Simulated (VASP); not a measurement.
Input for VASP

### INCAR
```
SYSTEM = RuAl
PREC = Accurate
ENCUT = 400
EDIFF = 1E-6
NELM = 100
ALGO = Normal
LREAL = .FALSE.
LASPH = .TRUE.
ISMEAR = 1
SIGMA = 0.1
GGA = PE
LMAXMIX = 4
LWAVE = .FALSE.
LCHARG = .FALSE.
ISIF = 2
IBRION = 2
NSW = 2
EDIFFG = -0.01
```

**POSCAR**
```
RuAl
1
    2.9900000000     0.0000000000     0.0000000000
    0.0000000000     2.9900000000     0.0000000000
    0.0000000000     0.0000000000     2.9900000000
Al Ru
1 1
Direct
  0.5401337793   0.5167224080   0.5000000000
  0.0000000000   0.0000000000   0.0000000000
```

### KPOINTS
```
Automatic mesh
0
Gamma
9 9 9
0 0 0
```

POTCAR, in this order: Al Ru_pv (PBE.64 set). Program: vasp_std.

Output of the run:

File standard output:
```
 POSCAR found type information on POSCAR AlRu
 POSCAR found :  2 types and       2 ions
 Reading from existing POTCAR
 Reading from existing POTCAR
 LDA part: xc-table for (Slater+PW92), standard interpolation
 POSCAR, INCAR and KPOINTS ok, starting setup
 WAVECAR not read
 entering main loop
       N       E                     dE             d eps       ncg     rms          rms(c)
DAV:   1     0.891661915383E+02    0.89166E+02   -0.83175E+03  5296   0.108E+03
DAV:   2    -0.131221064568E+02   -0.10229E+03   -0.98417E+02  5460   0.306E+02
DAV:   3    -0.148594143552E+02   -0.17373E+01   -0.17035E+01  5836   0.410E+01
DAV:   4    -0.148772375068E+02   -0.17823E-01   -0.17818E-01  5764   0.416E+00
DAV:   5    -0.148776642084E+02   -0.42670E-03   -0.42669E-03  6116   0.559E-01    0.123E+01
DAV:   6    -0.142756440276E+02    0.60202E+00   -0.36531E+00  5212   0.219E+01    0.240E+00
DAV:   7    -0.141991669749E+02    0.76477E-01   -0.30864E-01  5216   0.651E+00    0.211E+00
DAV:   8    -0.141830552611E+02    0.16112E-01   -0.24588E-02  5564   0.174E+00    0.223E-01
DAV:   9    -0.141826164299E+02    0.43883E-03   -0.12593E-03  5524   0.389E-01    0.139E-01
DAV:  10    -0.141826004582E+02    0.15972E-04   -0.10020E-04  5696   0.108E-01    0.221E-02
DAV:  11    -0.141825987348E+02    0.17234E-05   -0.13237E-05  5580   0.478E-02    0.151E-02
DAV:  12    -0.141825985836E+02    0.15116E-06   -0.47547E-07  3008   0.875E-03
   1 F= -.14182599E+02 E0= -.14182299E+02  d E =-.141826E+02
 curvature:   0.00 expect dE= 0.000E+00 dE for cont linesearch  0.000E+00
 trial: gam= 0.00000 g(F)=  0.103E+00 g(S)=  0.000E+00 ort = 0.000E+00 (trialstep = 0.100E+01)
 search vector abs. value=  0.103E+00
 bond charge predicted
       N       E                     dE             d eps       ncg     rms          rms(c)
DAV:   1    -0.141372470521E+02    0.45352E-01   -0.19065E+01  5456   0.894E+01    0.668E-01
DAV:   2    -0.142469444875E+02   -0.10970E+00   -0.11281E+00  4936   0.128E+01    0.342E-01
DAV:   3    -0.142464160343E+02    0.52845E-03   -0.86603E-03  6712   0.883E-01    0.212E-01
DAV:   4    -0.142459939814E+02    0.42205E-03   -0.13173E-03  5392   0.319E-01    0.603E-02
DAV:   5    -0.142460078079E+02   -0.13826E-04   -0.68793E-05  5860   0.885E-02    0.255E-02
DAV:   6    -0.142460118010E+02   -0.39931E-05   -0.53839E-06  5440   0.292E-02    0.139E-02
DAV:   7    -0.142460131584E+02   -0.13574E-05   -0.13628E-06  2684   0.150E-02    0.177E-03
DAV:   8    -0.142460131413E+02    0.17078E-07   -0.15513E-07  2504   0.663E-03
   2 F= -.14246013E+02 E0= -.14245629E+02  d E =-.634146E-01
 trial-energy change:   -0.063415  1 .order   -0.063487   -0.103110   -0.023863
 step:   1.3011(harm=  1.3011)  dis= 0.05953  next Energy=   -14.249678 (dE=-0.671E-01)
```

**OUTCAR**
```
------------------------ aborting loop because EDIFF is reached ----------------------------------------
  FORCE on cell =-STRESS in cart. coord.  units (eV):
  Direction    XX          YY          ZZ          XY          YZ          ZX
  --------------------------------------------------------------------------------------
  Total        0.3917013      0.4029119      0.4048322      0.0077008      0.0000000      0.0000000
  in kB       23.4775111     24.1494435     24.2645383      0.4615620      0.0000000      0.0000000
  external PRESSURE =      23.9638310 kB  Pullay stress =       0.0000000 kB
  volume of cell :       26.73
      direct lattice vectors                 reciprocal lattice vectors
     2.990000000  0.000000000  0.000000000     0.334448161  0.000000000  0.000000000
     0.000000000  2.990000000  0.000000000     0.000000000  0.334448161  0.000000000
     0.000000000  0.000000000  2.990000000     0.000000000  0.000000000  0.334448161
 POSITION                                       TOTAL-FORCE (eV/Angst)
 -----------------------------------------------------------------------------------
      1.56925      1.52515      1.49500        -0.225313     -0.081774      0.000000
      0.04575      0.01985      0.00000         0.225313      0.081774      0.000000
 -----------------------------------------------------------------------------------
    total drift:                               -0.000555      0.000115      0.000001
  FREE ENERGIE OF THE ION-ELECTRON SYSTEM (eV)
  ---------------------------------------------------
  free  energy   TOTEN  =       -14.2460131413 eV

  energy  without entropy=      -14.2448598790  energy(sigma->0) =      -14.24562872
```
(Selected blocks of OUTCAR.)

From input and log, find the fault in this run and mend it.

The cause: NSW is too small for the relaxation to finish. Convergence was not reached. Against the sound run, the energy per atom (σ→0) goes up by 0.002 eV/atom; the pressure rises by 0.07 GPa; the largest force rises by 0.235 eV/Å. To mend it, set NSW = 40.

The mended run (PBE GGA, plane waves, VASP's PBE PAW potentials (set 64)) converges, and its OSZICAR ends with
```
   5 F= -.14249645E+02 E0= -.14249259E+02  d E =-.353362E-04
```

The compound is RuAl in the CsCl type structure. In the starting cell atoms are displaced from their ideal sites. The electron count is odd and the run is not spin-polarised, which forces a metal.
